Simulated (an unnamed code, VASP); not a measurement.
# InSb (honeycomb InSb, 1 layer) in two plane-wave programs, part 2 of 2

Wanted: the spread between two codes on one cell, functional and k mesh. Of the first pair: The structure shown is the start of the unnamed-code relaxation below; VASP solves that cell, so the two are compared at the walk's first step.

VASP 6.6.1 and the unnamed code.

So far: The starting structure; the unnamed code: relaxation, PBE; VASP: single point, PBE, start cell, pair 1.

## Step 3: VASP: single point, PBE, start cell, pair 1 (continued)

Level of this step: PBE; plane waves and PAW (Sb, In_d) (VASP).

Numbers of over 12 decimals in the logs are rounded to 6 here.

From OUTCAR (step 3):

```text
ion  position               nearest neighbor table
   1  0.667  0.333  0.476-   2 2.79   2 2.79   2 2.79
   2  0.333  0.667  0.524-   1 2.79   1 2.79   1 2.79

  LATTYP: Found a hexagonal cell.
 ALAT       =     4.6500000000
 C/A-ratio  =     3.3870967742

 Subroutine GETGRP returns: Found  6 space group operations
 (whereof  6 operations were pure point group operations)

The static configuration has the point symmetry C_3v.

 Found      7 irreducible k-points:

   k-points           NKPTS =      7   k-points in BZ     NKDIM =      7   number of bands    NBANDS=     15

   dimension x,y,z NGX =    30 NGY =   30 NGZ =  108
   dimension x,y,z NGXF=    60 NGYF=   60 NGZF=  216

   ENCUT  =  400.0 eV  29.40 Ry    5.42 a.u.   7.58  7.58 25.68*2*pi/ulx,y,z

   NELECT =      18.0000    total number of electrons

 k-points in reciprocal lattice and weights: Automatic mesh
   0.00000000  0.00000000  0.00000000       0.028
   0.16666667  0.00000000  0.00000000       0.167
   0.33333333 -0.00000000  0.00000000       0.167
   0.50000000  0.00000000  0.00000000       0.083
   0.16666667  0.16666667  0.00000000       0.167
   0.33333333  0.16666667  0.00000000       0.333
   0.33333333  0.33333333  0.00000000       0.056

 dipolmoment           0.000000      0.000000     -0.069813 electrons x Angstroem

 average (electrostatic) potential at core
       1 -94.3824       2-103.5662

 E-fermi :  -2.2540

 k-point     1 :       0.0000    0.0000    0.0000
  band No.  band energies     occupation
    ...
      5     -16.7156      2.00000
      6     -11.9285      2.00000
      7      -4.8794      2.00000
      8      -2.6392      1.99910
      9      -2.6392      1.99910
     10      -1.9244      0.00274
     11       0.2651      0.00000
     12       1.4924      0.00000
     13       1.4924      0.00000
     14       2.0879      0.00000
    ...

 k-point     2 :       0.1667    0.0000    0.0000
  band No.  band energies     occupation
    ...
      5     -16.7098      2.00000
      6     -11.7266      2.00000
      7      -5.3549      2.00000
      8      -3.7111      2.00000
      9      -3.0143      2.00000
     10      -0.7215      0.00000
     11       0.3488      0.00000
     12       1.4437      0.00000
     13       2.2353      0.00000
     14       2.2512      0.00000
    ...

 k-point     3 :       0.3333   -0.0000    0.0000
  band No.  band energies     occupation
    ...
      5     -16.6973      2.00000
      6     -11.2054      2.00000
      7      -6.8287      2.00000
      8      -3.5741      2.00000
      9      -3.4951      2.00000
     10      -0.9074      0.00000
     11       0.0067      0.00000
     12       2.0770      0.00000
     13       3.0696      0.00000
     14       3.3863      0.00000
    ...

  Total        0.3554728      0.3554728      0.0345238     -0.0000000      0.0000000      0.0000000
  in kB        1.9310782      1.9310781      0.1875477     -0.0000000      0.0000000      0.0000000
  external PRESSURE =       1.3499013 kB  Pullay stress =       0.0000000 kB

  energy-cutoff  :      400.00
  volume of cell :      294.93
      direct lattice vectors                 reciprocal lattice vectors
     4.650000000  0.000000000  0.000000000     0.215053763  0.124161352  0.000000000
    -2.325000000  4.027018000  0.000000000     0.000000000  0.248322704  0.000000000
     0.000000000  0.000000000 15.750000000     0.000000000  0.000000000  0.063492063

 POSITION                                       TOTAL-FORCE (eV/Angst)
 -----------------------------------------------------------------------------------
      2.32500      1.34234      7.50000        -0.000000      0.000000     -0.071720
      0.00000      2.68468      8.25000         0.000000     -0.000000      0.071720
 -----------------------------------------------------------------------------------
    total drift:                                0.000000      0.000174      0.002497

  FREE ENERGIE OF THE ION-ELECTRON SYSTEM (eV)
  ---------------------------------------------------
  free  energy   TOTEN  =        -6.1806737124 eV

  energy  without entropy=       -6.1806107752  energy(sigma->0) =       -6.18064224

 vacuum level on the upper side and lower side of the slab         1.832         2.507

 total charge
# of ion       s       p       d       tot
------------------------------------------
    1        1.164   1.271   0.015   2.451
    2        0.926   0.609   9.853  11.388
--------------------------------------------------
tot          2.090   1.880   9.868  13.839

[... 3 further parts left out ...]
```

## Step 4: Differences

Known differences besides the potentials themselves: the data sets hold 28 valence electrons in the unnamed code (on its default PAW (the set named soft_2) files) and 18 in VASP; the cutoff is 420 eV in the unnamed code and 400 eV in VASP. Total energies have different zeros and are not compared.

Forces (eV/Å; atoms numbered as in POSCAR):

| atom | unnamed code x, y, z | VASP x, y, z |
| --- | --- | --- |
| Sb1 | 0.000, 0.000, -0.069 | 0.000, 0.000, -0.072 |
| In2 | 0.000, 0.000, 0.069 | 0.000, 0.000, 0.072 |

The forces differ by 1.4 meV/Å r.m.s., which is 3.3 % of the r.m.s. force of 0.041 eV/Å (both taken over all components). Where the cell holds vacuum, a pressure given here is an average over it and none of the material.

## Step 5: unnamed code: relaxation, PBE

This run makes the geometry at which the two programs are then compared.

The structure compared here is the end of the unnamed-code relaxation.

This is the run of step 2 again, met here at its other cell.

## Step 6: VASP: single point, PBE, cell relaxed in part, pair 2

The same cell, functional, mesh and smearing now go to VASP, with its own data sets.

INCAR

```
SYSTEM = InSb
PREC = Accurate
ENCUT = 500
EDIFF = 1E-06
NELM = 120
ISMEAR = -1
SIGMA = 0.05
LREAL = .FALSE.
ALGO = Normal
GGA = PE
NBANDS = 15
LORBIT = 11
LWAVE = .FALSE.
LCHARG = .FALSE.
ISIF = 2
LDIPOL = .TRUE.
IDIPOL = 3
DIPOL = 0.5 0.5 0.5
LVHAR = .TRUE.
LASPH = .TRUE.
GGA_COMPAT = .FALSE.
EFERMI = MIDGAP
NELMDL = -8
```

POSCAR

```
InSb
1.0
    4.6742619970      0.0000000000      0.0000000000
   -2.3371309985      4.0480296334      0.0000000000
    0.0000000000      0.0000000000     15.7500000000
Sb In
1 1
Direct
    0.6666666667      0.3333333333      0.4756277986
    0.3333333334      0.6666666666      0.5243722014
```

KPOINTS

```
Automatic mesh
0
Gamma
6 6 1
0 0 0
```

PAW data sets: Sb and In_d (PBE family, release 64).

Command:

```sh
> mpirun -np 1 vasp_std
```

Log:

```text
[... set-up lines as in an earlier step ...]
 entering main loop
       N       E                     dE             d eps       ncg     rms          rms(c)
DAV:   1     0.118106201003E+03    0.11811E+03   -0.65348E+03   210   0.849E+02
DAV:   2     0.242904151236E+01   -0.11568E+03   -0.11236E+03   266   0.215E+02
DAV:   3    -0.613276525992E+01   -0.85618E+01   -0.85445E+01   252   0.747E+01
DAV:   4    -0.640502123187E+01   -0.27226E+00   -0.27219E+00   312   0.189E+01
[...]
DAV:  23    -0.618347097350E+01   -0.25239E-05   -0.14651E-07   189   0.210E-03    0.908E-04
DAV:  24    -0.618347265519E+01   -0.16817E-05   -0.12567E-07   196   0.998E-04    0.664E-04
DAV:  25    -0.618347303182E+01   -0.37663E-06   -0.33494E-08   196   0.115E-03
   1 F= -.61834730E+01 E0= -.61834326E+01  d E =-.808764E-04
```

Hardware: 1 MPI rank of AMD EPYC 7R43 (Zen 3), shared host.

Parts of OUTCAR (step 6):

```text
  Total        0.0125920      0.0125920     -0.0109853      0.0000000     -0.0000000     -0.0000000
  in kB        0.0676966      0.0676966     -0.0590589      0.0000000     -0.0000000     -0.0000000
  external PRESSURE =       0.0254448 kB  Pullay stress =       0.0000000 kB

 POSITION                                       TOTAL-FORCE (eV/Angst)
 -----------------------------------------------------------------------------------
      2.33713      1.34934      7.49114         0.000000     -0.000000      0.001870
      0.00000      2.69869      8.25886        -0.000000      0.000000     -0.001870
 -----------------------------------------------------------------------------------
    total drift:                               -0.000000      0.000000      0.000968

  FREE ENERGIE OF THE ION-ELECTRON SYSTEM (eV)
  ---------------------------------------------------
  free  energy   TOTEN  =        -6.1834730318 eV

  energy  without entropy=       -6.1833921554  energy(sigma->0) =       -6.18343259

[... 1 part as in an earlier step ...]

[... 2 further parts left out ...]
[key lines of the parts left out:]
E-fermi :  -2.2859
```

## Step 7: Side by side

What differs besides the data sets and the points named for the pairs above, as far as they apply: the data sets hold 28 valence electrons in the unnamed code (on its default PAW (the set named soft_2) files) and 18 in VASP; the cutoff is 420 eV in the unnamed code and 500 eV in VASP; the unnamed code's pressure holds a Pulay correction, VASP's none. Total energies have different zeros and are not compared.

Both answers:

| quantity | unnamed code | VASP | difference |
| --- | --- | --- | --- |
| pressure (GPa) | 0.01 | 0.00 | +0.01 |
| gap on the k mesh (eV) | 0.700 | 0.684 | +0.016 |

The largest component of a force difference here is 2 meV/Å. A gap on the mesh is an upper bound, since the band edges may lie between its points. Where the cell holds vacuum, a pressure given here is an average over it and none of the material.

## Step 8: Results

| Item | Value |
| --- | --- |
| r.m.s. force difference (single point, PBE, start cell, pair 1) | 1.4 meV/Å |
| difference in gap on the k mesh (single point, PBE, cell relaxed in part, pair 2) | 0.016 eV |

In words: The difference in gap on the k mesh is 0.016 eV (single point, PBE, cell relaxed in part, pair 2), within the 0.08 eV picked in this series as the mark of a large difference. The data sets hold unlike numbers of valence electrons (28 in the unnamed code and 18 in VASP), so part of the differences may come from the potentials. How closely two codes agree says nothing of how well the functional describes the real material.

[Lines on the potential files, build, host, timing and source positions are cut from VASP's logs without a mark.]

[Logs are printed without paths, hosts, clocks, repeated set-up lines and the standing remarks that a program may print on its own settings, such as how far it seeks lower states.]

[Hosts, paths, dates, database ids (printed as entryN), source tags and the programs' standing remarks are cut or masked in the printed files.]

[VASP runs that did not converge can be left out without a line of their own.]
